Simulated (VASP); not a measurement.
The input files of a VASP run:

### KPOINTS
```
Automatic mesh
0
Gamma
6 6 6
```

POSCAR:
```
MgTe
1.0
  0.0000000000   3.1874975410   3.1874975410
  3.1874975410   0.0000000000   3.1874975410
  3.1874975410   3.1874975410   0.0000000000
Mg Te
1 1
Cartesian
  0.0000000000   0.0000000000   0.0000000000
  1.5937487705   1.5937487705   1.5937487705
```

### INCAR
```
# general
SYSTEM    =  MgTe
PREC      =  Accurate
ENCUT     =  520
LREAL     =  F
LASPH     =  T
ISYM      =  3

# electronic loop
EDIFF     =  1E-6
NELM      =  60
ALGO      =  Normal
LMAXMIX   =  4

# smearing
ISMEAR    =  0
SIGMA     =  0.05

# functional
GGA       =  PE
LHFCALC   =  T
AEXX      =  0.25
HFSCREEN  =  0.2
PRECFOCK  =  Fast

# ions
ISIF      =  2

# output
LWAVE     =  F
LCHARG    =  F
```

POTCAR, in this order: Mg Te (PBE.64 set). Program: vasp_std. Read from the step before: WAVECAR.

Task: Translate this HSE06 calculation to the unnamed code.

Result: One equivalent input (not run):
Unnamed-code input:
```yaml
crystal:
  lattice:
    - [0.0000000, 3.1874975, 3.1874975]
    - [3.1874975, 0.0000000, 3.1874975]
    - [3.1874975, 3.1874975, 0.0000000]
  atoms:
    - { symbol: Mg, position: [0.0000000, 0.0000000, 0.0000000] }
    - { symbol: Te, position: [0.2500000, 0.2500000, 0.2500000] }
kpoints:
  mp_grid: { grid: [6, 6, 6] }
hamiltonian:
  xc: hse06
  pseudopotentials: { kind: paw }
scf:
  occupations: { method: gaussian, width: 0.05 }
  max_iter: 60
output: { forces: true, stress: true, eigenvalues: true }
```
What does not carry over: each code has its own PAW files, so the cut-off isn't converted (ENCUT is set for VASP's; basis.ecutwfc is left out, and the unnamed code then takes the one that its files recommend); the unnamed code stops its SCF on the density residual and VASP on the energy change (EDIFF); the unnamed code's hse06 screens at 0.11 per bohr (0.208 per Å), slightly more than HFSCREEN = 0.2.

The compound is MgTe in the zinc blende structure, whereas wurtzite is the usual form. This cell is one point of a volume scan, at 0.94 of the reference volume.
